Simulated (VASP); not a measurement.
# Zn7CdSe8 (F-43m) in VASP: further runs

One crystal, Zn7CdSe8, is run at these levels: PBEsol; tasks: relaxation of cell and atoms.

Program: VASP 6.6.1. These are calculated values, not measurements. Logs are shortened: lines on timing, memory, paths and dates and some standing lists are left out, and cuts for length are marked.

### 1 Starting point

Symmetry: F-43m, No. 216, cubic system. Conventional cell: a = 11.453 Å, b = 11.453 Å, c = 11.453 Å, α = 90.00°, β = 90.00°, γ = 90.00°. Cd (site symmetry -43m) is surrounded by 4 Se at 2.48 Å. Zn (site symmetry 2mm) is surrounded by 4 Se at 2.48 Å. Zn (site symmetry -43m) is surrounded by 4 Se at 2.48 Å. Around Se (site symmetry 3m) lie 1 Cd at 2.48 Å and 3 Zn at 2.48 Å. Se (site symmetry 3m) is surrounded by 4 Zn at 2.48 Å.

The cell was built by a generator and needn't be a form met in nature.

### 2 Relaxation of cell and atoms, PBEsol

INCAR reads:

```
  PREC = Accurate
  ENCUT = 600
  EDIFF = 1E-6
  ISMEAR = 0
  SIGMA = 0.03
  LREAL = F
  LASPH = T
  NELM = 80
  ALGO = Normal
  ISIF = 3
  LWAVE = F
  LCHARG = F
  GGA = PS
  IBRION = 2
  NSW = 90
  EDIFFG = -0.01
  KPAR = 4
```

KPOINTS reads:

```
regular mesh
0
Gamma
  4 4 4
```

POSCAR reads:

```
Zn7CdSe8
1.0
   -5.7267178000      0.0000000000      5.7267178000
   -5.7267178000     -5.7267178000      0.0000000000
    0.0000000000     -5.7267178000      5.7267178000
Cd Zn Se
1 7 8
Direct
    0.0000000000      0.5000000000      0.0000000000
    0.0000000000      0.0000000000      0.0000000000
    0.0000000000      0.5000000000      0.5000000000
    0.0000000000      0.0000000000      0.5000000000
    0.5000000000      0.5000000000      0.0000000000
    0.5000000000      0.0000000000      0.0000000000
    0.5000000000      0.5000000000      0.5000000000
    0.5000000000      0.0000000000      0.5000000000
    0.1250000000      0.1250000000      0.1250000000
    0.1250000000      0.6250000000      0.1250000000
    0.1250000000      0.1250000000      0.6250000000
    0.1250000000      0.6250000000      0.6250000000
    0.6250000000      0.1250000000      0.1250000000
    0.6250000000      0.6250000000      0.1250000000
    0.6250000000      0.1250000000      0.6250000000
    0.6250000000      0.6250000000      0.6250000000
```

Potentials or basis: VASP PAW PBE potentials, release 64 (Cd, Zn, Se).

On the command line:

```sh
$ cat potpaw_PBE.64/Cd/POTCAR potpaw_PBE.64/Zn/POTCAR potpaw_PBE.64/Se/POTCAR > POTCAR
$ mpirun -np 4 vasp_std > vasp.out
```

OUTCAR:

```text
PREC = Accurate
   ENCUT = 600
   EDIFF = 1E-6
   ISMEAR = 0
   LREAL = F
   LASPH = T
   NELM = 80
   ISIF = 3
   GGA = PS
   IBRION = 2
   NSW = 90
   EDIFFG = -0.01

 ion  position               nearest neighbor table
   1  0.000  0.500  0.000-   9 2.48  10 2.48  12 2.48  14 2.48
   2  0.000  0.000  0.000-   9 2.48  10 2.48  11 2.48  13 2.48
   3  0.000  0.500  0.500-  10 2.48  11 2.48  12 2.48  16 2.48
   4  0.000  0.000  0.500-   9 2.48  11 2.48  12 2.48  15 2.48
   5  0.500  0.500  0.000-  10 2.48  13 2.48  14 2.48  16 2.48
   6  0.500  0.000  0.000-   9 2.48  13 2.48  14 2.48  15 2.48
[... 8 lines left out ...]
  15  0.625  0.125  0.625-   4 2.48   6 2.48   7 2.48   8 2.48
  16  0.625  0.625  0.625-   3 2.48   5 2.48   7 2.48   8 2.48

  LATTYP: Found a face centered cubic cell.
 ALAT       =    11.4534356000

  Lattice vectors:

 A1 = (  -5.7267178000,   0.0000000000,   5.7267178000)
 A2 = (  -5.7267178000,  -5.7267178000,   0.0000000000)
 A3 = (   0.0000000000,  -5.7267178000,   5.7267178000)

Analysis of symmetry for initial positions (statically):
=====================================================================
 Subroutine PRICEL returns:
 Original cell was already a primitive cell.

 Routine SETGRP: Setting up the symmetry group for a
 face centered cubic supercell.

 Subroutine GETGRP returns: Found 24 space group operations
 (whereof  4 operations were pure point group operations)
 out of a pool of 48 trial point group operations.

The static configuration has the point symmetry C_2v.
 The point group associated with its full space group is T_d .

Analysis of symmetry for dynamics (positions and initial velocities):
=====================================================================
 Subroutine PRICEL returns:
 Original cell was already a primitive cell.

 Routine SETGRP: Setting up the symmetry group for a
 face centered cubic supercell.

 Subroutine GETGRP returns: Found 24 space group operations
 (whereof  4 operations were pure point group operations)
 out of a pool of 48 trial point group operations.

The dynamic configuration has the point symmetry C_2v.
 The point group associated with its full space group is T_d .

 Subroutine INISYM returns: Found 24 space group operations
 (whereof  4 operations are pure point group operations),
 and found     1 'primitive' translations

----------------------------------------------------------------------------------------
[... 128 lines left out ...]
   LORBIT       =      0    0 simple, 1 ext, 2 COOP (PROOUT), +10 PAW based schemes
   GGA     = PS    functional components
   LHFCALC =     F    Hartree Fock is set to
   AEXX    =    0.0000 exact exchange contribution
   IVDW    =     0    specifies the selected vdW correction
   LEPSILON=     F    determine dielectric tensor
   LRPA    =     F    only Hartree local field effects (RPA)
 conjugate gradient relaxation of ions
 non-spin polarized calculation
 Gauss-broadening in eV      SIGMA  =   0.03
  energy-cutoff  :      600.00
  volume of cell :      375.62
 maximum number of plane-waves:     12568
 NGX is ok and might be reduce to    70
   NGX = 33   NGY = 33   NGZ = 33

--------------------------------------- Ionic step        1  -------------------------------------------

 number of electron     144.0000054 magnetization

 Free energy of the ion-electron system (eV)
  ---------------------------------------------------
  ext. energy  EPLUGINS =         0.00000000
  ---------------------------------------------------
  free energy    TOTEN  =       -53.09979164 eV

  energy without entropy =      -53.09979164  energy(sigma->0) =      -53.09979164

------------------------ aborting loop because EDIFF is reached ----------------------------------------

  FORCE on cell =-STRESS in cart. coord.  units (eV):
  Direction    XX          YY          ZZ          XY          YZ          ZX
  --------------------------------------------------------------------------------------
  -------------------------------------------------------------------------------------
  Total       -1.1675643     -1.1675643     -1.1675643     -0.0000000      0.0000000      0.0000000
  in kB       -4.9801688     -4.9801688     -4.9801688     -0.0000000      0.0000000      0.0000000
  external PRESSURE =      -4.9801688 kB  Pullay stress =       0.0000000 kB
[... 131 lines left out ...]
  FREE ENERGIE OF THE ION-ELECTRON SYSTEM (eV)
  ---------------------------------------------------
  free  energy   TOTEN  =       -53.4217114183 eV

  energy  without entropy=      -53.4217114183  energy(sigma->0) =      -53.42171142

[... ionic steps 4 to 7 ...]

--------------------------------------- Ionic step        8  -------------------------------------------

 number of electron     144.0000048 magnetization

------------------------ aborting loop because EDIFF is reached ----------------------------------------
[... 95 lines left out ...]
--------------------------------------- Ionic step       10  -------------------------------------------

 number of electron     144.0000046 magnetization

 Free energy of the ion-electron system (eV)
  ---------------------------------------------------
  ext. energy  EPLUGINS =         0.00000000
  ---------------------------------------------------
  free energy    TOTEN  =       -53.42781171 eV

  energy without entropy =      -53.42781171  energy(sigma->0) =      -53.42781171

 E-fermi :   1.6582     XC(G=0):  -9.5273

 val. band max:        1.5123281574   @ k =   0.0000   0.0000   0.0000
 cond. band min:       2.5715097351   @ k =   0.0000   0.0000   0.0000
 fundamental gap:      1.0591815777
 Fermi energy:         1.6582333282

 k-point     1 :       0.0000    0.0000    0.0000
  band No.  band energies     occupation
      1     -11.7759      2.00000
      2     -11.0201      2.00000
      3     -11.0201      2.00000
      4     -11.0201      2.00000
      5     -10.9884      2.00000
      6     -10.7537      2.00000
[... 685 lines left out ...]
     83       6.3793      0.00000
     84       6.3919      0.00000
 [bands above 84 left out]

------------------------ aborting loop because EDIFF is reached ----------------------------------------

  FORCE on cell =-STRESS in cart. coord.  units (eV):
  Direction    XX          YY          ZZ          XY          YZ          ZX
  --------------------------------------------------------------------------------------
  -------------------------------------------------------------------------------------
  Total        0.0143230      0.0143230      0.0143230     -0.0000000      0.0000000     -0.0000000
  in kB        0.0620300      0.0620300      0.0620300     -0.0000000      0.0000000     -0.0000000
  external PRESSURE =       0.0620300 kB  Pullay stress =       0.0000000 kB
[... 31 lines left out ...]
  FREE ENERGIE OF THE ION-ELECTRON SYSTEM (eV)
  ---------------------------------------------------
  free  energy   TOTEN  =       -53.4278117121 eV

  energy  without entropy=      -53.4278117121  energy(sigma->0) =      -53.42781171

 reached required accuracy - stopping structural energy minimisation
```

OSZICAR:

```text
N       E                     dE             d eps       ncg     rms          rms(c)
DAV:   1     0.136975438815E+04    0.13698E+04   -0.68921E+04  1376   0.207E+03
DAV:   2     0.172290247880E+03   -0.11975E+04   -0.11525E+04  1376   0.505E+02
DAV:   3    -0.415154380220E+02   -0.21381E+03   -0.20592E+03  1506   0.184E+02
[... 82 lines left out ...]
DAV:   1    -0.534278342377E+02   -0.85438E-04   -0.13722E-02  1388   0.467E-01    0.557E-02
DAV:   2    -0.534278192077E+02    0.15030E-04   -0.49111E-04  1730   0.154E-01    0.223E-02
DAV:   3    -0.534278146422E+02    0.45655E-05   -0.26216E-05  1520   0.250E-02    0.157E-02
DAV:   4    -0.534278120262E+02    0.26160E-05   -0.32044E-06  1178   0.138E-02    0.468E-03
DAV:   5    -0.534278117121E+02    0.31420E-06   -0.67258E-07   814   0.576E-03
  10 F= -.53427812E+02 E0= -.53427812E+02  d E =-.633802E-04
```

CONTCAR:

```text
Zn7CdSe8
   1.00000000000000
    -5.6977633127884086    0.0000000000000000    5.6977633127884086
    -5.6977633127884086   -5.6977633127884086    0.0000000000000000
     0.0000000000000000   -5.6977633127884086    5.6977633127884086
  Cd              Zn              Se
     1     7     8
Direct
     0.0000000000000000    0.5000000000000000    0.0000000000000000
     0.9990619621338311    0.0009380378661688    0.9990619621338311
     0.9990619621338311    0.4990619621338312    0.5009380378661689
     0.9990619621338311    0.0009380378661688    0.5009380378661689
     0.5009380378661689    0.4990619621338312    0.9990619621338311
     0.5009380378661689    0.0009380378661688    0.9990619621338311
[... 8 lines left out ...]
     0.6250725785867300    0.1250725785867301    0.6250725785867300
     0.6250725785867300    0.6247822642398099    0.6250725785867300

  0.00000000E+00  0.00000000E+00  0.00000000E+00
  0.00000000E+00  0.00000000E+00  0.00000000E+00
  0.00000000E+00  0.00000000E+00  0.00000000E+00
  0.00000000E+00  0.00000000E+00  0.00000000E+00
  0.00000000E+00  0.00000000E+00  0.00000000E+00
  0.00000000E+00  0.00000000E+00  0.00000000E+00
[... 8 lines left out ...]
  0.00000000E+00  0.00000000E+00  0.00000000E+00
  0.00000000E+00  0.00000000E+00  0.00000000E+00
```

Wall time 8 min (4 MPI ranks of Intel Xeon 6975P-C (Granite Rapids), shared host); peak memory 0.97 GiB.

Results:

```yaml
Free_energy: -53.4278 eV
Relaxed_volume: 23.12 Å³/atom
Relaxed_cell: a = 8.058 Å, b = 8.058 Å, c = 8.058 Å, α = 60.00°, β = 60.00°, γ = 60.00°
Space_group_after_relaxing_to_0.05_Å: F-43m (No. 216)
Energy_gained_by_relaxing: 20.5 meV/atom
Ionic_steps: 10
Pressure_after_relaxing: 0.0 GPa
Band_gap_on_the_k_mesh: 1.06 eV, direct
```

Step by step:
```
step  energy change (eV)  largest force (eV/Å)  pressure (GPa)  volume (Å³)
   1              0.0000                1.4421           -0.50       375.62
   2             -0.2785                0.5199           -0.17       371.67
   3             -0.3219                0.1274            0.16       369.22
   4             -0.3220                0.1228            0.14       369.35
   5             -0.3263                0.0649           -0.07       370.50
   6             -0.3269                0.0366           -0.18       371.07
   7             -0.3279                0.0166            0.02       369.76
   8             -0.3280                0.0160            0.02       369.85
   9             -0.3280                0.0158            0.02       369.88
  10             -0.3280                0.0072            0.01       369.95
```

Final structure:
```
Cd Zn Se
1.0
    -5.69776    0.00000    5.69776
    -5.69776   -5.69776    0.00000
     0.00000   -5.69776    5.69776
Cd Zn Se
1 7 8
Direct
  0.00000 0.50000 0.00000
  0.99906 0.00094 0.99906
  0.99906 0.49906 0.50094
  0.99906 0.00094 0.50094
  0.50094 0.49906 0.99906
  0.50094 0.00094 0.99906
  0.50094 0.49906 0.50094
  0.50000 0.00000 0.50000
  0.13082 0.10755 0.13082
  0.13082 0.63082 0.13082
  0.12478 0.12507 0.62507
  0.13082 0.63082 0.60755
  0.62507 0.12507 0.12478
  0.60755 0.63082 0.13082
  0.62507 0.12507 0.62507
  0.62507 0.62478 0.62507
```

Levels at points of the mesh, in eV from the valence-band top:
| k point | band 68 | band 69 | band 70 | band 71 | band 72 | band 73 | band 74 | band 75 | band 76 | band 77 |
| --- | --- | --- | --- | --- | --- | --- | --- | --- | --- | --- |
| (0.00, 0.00, 0.00) | -0.79 | -0.79 | 0.00 | 0.00 | 0.00 | 1.06 | 2.38 | 2.38 | 2.38 | 2.49 |
| (0.50, 0.00, 0.00) | -1.54 | -0.57 | -0.57 | -0.39 | -0.39 | 2.49 | 2.66 | 3.45 | 3.53 | 3.53 |
| (0.50, 0.50, 0.00) | -1.25 | -1.09 | -0.89 | -0.79 | -0.79 | 3.72 | 3.76 | 3.76 | 3.81 | 3.93 |

Caveat: the PAW data sets were made with another functional, which shifts forces and pressure a little. As with any semilocal functional, this PBEsol gap is likely too small.

### 3 Relaxation of cell and atoms, PBEsol

This run uses another cell than the first one, of 23.12 Å³/atom, 0.985 times its volume.

Changes to INCAR since step 2:

```diff
@@ -2,3 +2,3 @@
   ENCUT = 600
-  EDIFF = 1E-6
+  EDIFF = 1E-7
   ISMEAR = 0
@@ -15,3 +15,3 @@
   NSW = 90
-  EDIFFG = -0.01
+  EDIFFG = -0.005
   KPAR = 4
```

KPOINTS is that of step 2.

POSCAR reads:

```
Zn7CdSe8                                
1.0
   -5.6977633128      0.0000000000      5.6977633128
   -5.6977633128     -5.6977633128      0.0000000000
    0.0000000000     -5.6977633128      5.6977633128
  Cd              Zn              Se            
     1     7     8
Direct
     0.0000000000000000    0.5000000000000000    0.0000000000000000
     0.9990619621338311    0.0009380378661688    0.9990619621338311
     0.9990619621338311    0.4990619621338312    0.5009380378661689
     0.9990619621338311    0.0009380378661688    0.5009380378661689
     0.5009380378661689    0.4990619621338312    0.9990619621338311
     0.5009380378661689    0.0009380378661688    0.9990619621338311
     0.5009380378661689    0.4990619621338312    0.5009380378661689
     0.5000000000000000    0.0000000000000000    0.5000000000000000
     0.1308182739671047    0.1075451780986858    0.1308182739671047
     0.1308182739671047    0.6308182739671049    0.1308182739671047
     0.1247822642398099    0.1250725785867301    0.6250725785867300
     0.1308182739671047    0.6308182739671049    0.6075451780986858
     0.6250725785867300    0.1250725785867301    0.1247822642398099
     0.6075451780986858    0.6308182739671049    0.1308182739671047
     0.6250725785867300    0.1250725785867301    0.6250725785867300
     0.6250725785867300    0.6247822642398099    0.6250725785867300
```

Potentials or basis: VASP PAW PBE potentials, release 64 (Cd, Zn, Se).

On the command line:

```sh
$ cat potpaw_PBE.64/Cd/POTCAR potpaw_PBE.64/Zn/POTCAR potpaw_PBE.64/Se/POTCAR > POTCAR
$ mpirun -np 4 vasp_std > vasp.out
```

Wall time 1.9 min (4 MPI ranks of Intel Xeon 6975P-C (Granite Rapids), shared host); peak memory 0.77 GiB.

Results (log left out):

| Item | Value |
| --- | --- |
| Free energy | -53.4266 eV |
| Relaxed volume | 23.13 Å³/atom |
| Relaxed cell | a = 8.059 Å, b = 8.059 Å, c = 8.059 Å, α = 60.00°, β = 60.00°, γ = 60.00° |
| Space group after relaxing (to 0.05 Å) | F-43m (No. 216) |
| Energy gained by relaxing | 0.0 meV/atom |
| Ionic steps | 2 |
| Pressure after relaxing | 0.0 GPa |
| Largest force after relaxing | 0.004 eV/Å |
| Band gap on the k mesh | 1.06 eV, direct |

Forces in eV/Å, atoms in the order of the input:
```
Cd   0.000  0.000  0.000
Zn   0.000  0.000 -0.001
Zn   0.001  0.000  0.000
Zn   0.000 -0.001  0.000
Zn   0.000  0.001  0.000
Zn  -0.001  0.000  0.000
Zn   0.000  0.000  0.001
Zn   0.000  0.000  0.000
Se   0.000  0.000  0.000
Se   0.000  0.000  0.000
Se  -0.002  0.002  0.002
Se   0.000  0.000  0.000
Se   0.002 -0.002  0.002
Se   0.000  0.000  0.000
Se   0.002  0.002 -0.002
Se  -0.002 -0.002 -0.002
```

Final structure:
```
Cd Zn Se
1.0
    -5.69826    0.00000    5.69826
    -5.69826   -5.69826    0.00000
     0.00000   -5.69826    5.69826
Cd Zn Se
1 7 8
Direct
  0.00000 0.50000 0.00000
  0.99906 0.00094 0.99906
  0.99906 0.49906 0.50094
  0.99906 0.00094 0.50094
  0.50094 0.49906 0.99906
  0.50094 0.00094 0.99906
  0.50094 0.49906 0.50094
  0.50000 0.00000 0.50000
  0.13082 0.10753 0.13082
  0.13082 0.63082 0.13082
  0.12484 0.12505 0.62505
  0.13082 0.63082 0.60753
  0.62505 0.12505 0.12484
  0.60753 0.63082 0.13082
  0.62505 0.12505 0.62505
  0.62505 0.62484 0.62505
```

Levels at points of the mesh, in eV from the valence-band top:
```csv
k point,band 69,band 70,band 71,band 72,band 73,band 74,band 75,band 76
"(0.00, 0.00, 0.00)",-0.79,0.00,0.00,0.00,1.06,2.38,2.38,2.38
"(0.50, 0.00, 0.00)",-0.57,-0.57,-0.39,-0.39,2.49,2.66,3.45,3.53
"(0.50, 0.50, 0.00)",-1.09,-0.89,-0.79,-0.79,3.72,3.76,3.76,3.81
```

Caveat: the PAW data sets were made with another functional, which shifts forces and pressure a little.

(Part 1 of 2 ends here.)
